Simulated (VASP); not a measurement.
Input of a VASP 6.6.1 run:

Contents of INCAR:

```
PREC = Accurate
ENCUT = 520
EDIFF = 1E-6
ISMEAR = -1
SIGMA = 0.1
LREAL = F
LASPH = T
NELM = 80
ALGO = Fast
ISIF = 2
LWAVE = F
LCHARG = F
GGA = PE
NBANDS = 60
```

KPOINTS

```
regular mesh
0
Gamma
  7 7 7
```

File POSCAR:

```
SbIr2O4
1.0
    0.0000000000      4.3229860000      4.3229860000
    4.3229860000      0.0000000000      4.3229860000
    4.3229860000      4.3229860000      0.0000000000
Ir Sb O
4 2 8
Direct
    0.5000000000      0.5000000000      0.5000000000
    0.0000000000      0.5000000000      0.5000000000
    0.5000000000      0.5000000000      0.0000000000
    0.5000000000      0.0000000000      0.5000000000
    0.1250000000      0.1250000000      0.1250000000
    0.8750000000      0.8750000000      0.8750000000
    0.2439000000      0.2439000000      0.2439000000
    0.2317000000      0.7561000000      0.7561000000
    0.2439000000      0.2439000000      0.7683000000
    0.7561000000      0.2317000000      0.7561000000
    0.7683000000      0.2439000000      0.2439000000
    0.7561000000      0.7561000000      0.7561000000
    0.2439000000      0.7683000000      0.2439000000
    0.7561000000      0.7561000000      0.2317000000
```

Potentials or basis: VASP PAW PBE potentials, release 64 (Ir, Sb, O).

Run with:

```bash
$ cat potpaw_PBE.64/Ir/POTCAR potpaw_PBE.64/Sb/POTCAR potpaw_PBE.64/O/POTCAR > POTCAR
$ mpirun -np 1 vasp_std > vasp.out
```

Question: What does it give for the pressure?

Answer: 47.1 GPa.

Question: Predict the band gap on the k mesh.

Answer: None (metal or under the smearing width).

Question: What does it give for the largest force?

Answer: 7.477 eV/Å.

Forces on the atoms (eV/Å):
```
Ir   0.000  0.000  0.000
Ir   0.000  0.000  0.000
Ir   0.000  0.000  0.000
Ir   0.000  0.000  0.000
Sb   0.000  0.000  0.000
Sb   0.000  0.000  0.000
O    4.317  4.317  4.317
O   -4.317  4.317  4.317
O   -4.317 -4.317  4.317
O    4.317 -4.317  4.317
O    4.317 -4.317 -4.317
O   -4.317 -4.317 -4.317
O   -4.317  4.317 -4.317
O    4.317  4.317 -4.317
```

Caveat: the pressure on the cell as given is tens of GPa; forces of over 1 eV/Å show positions far from the minimum, so gaps and moduli don't describe the material at rest. Spin-orbit coupling is left out, which matters for the levels of Ir, Sb.

Cost: the PBE single point behind this (14 atoms in its input) took 4.8 min (wall time) on one MPI rank of Intel Xeon Platinum 8488C (Sapphire Rapids). The host was shared, so the time is rough.
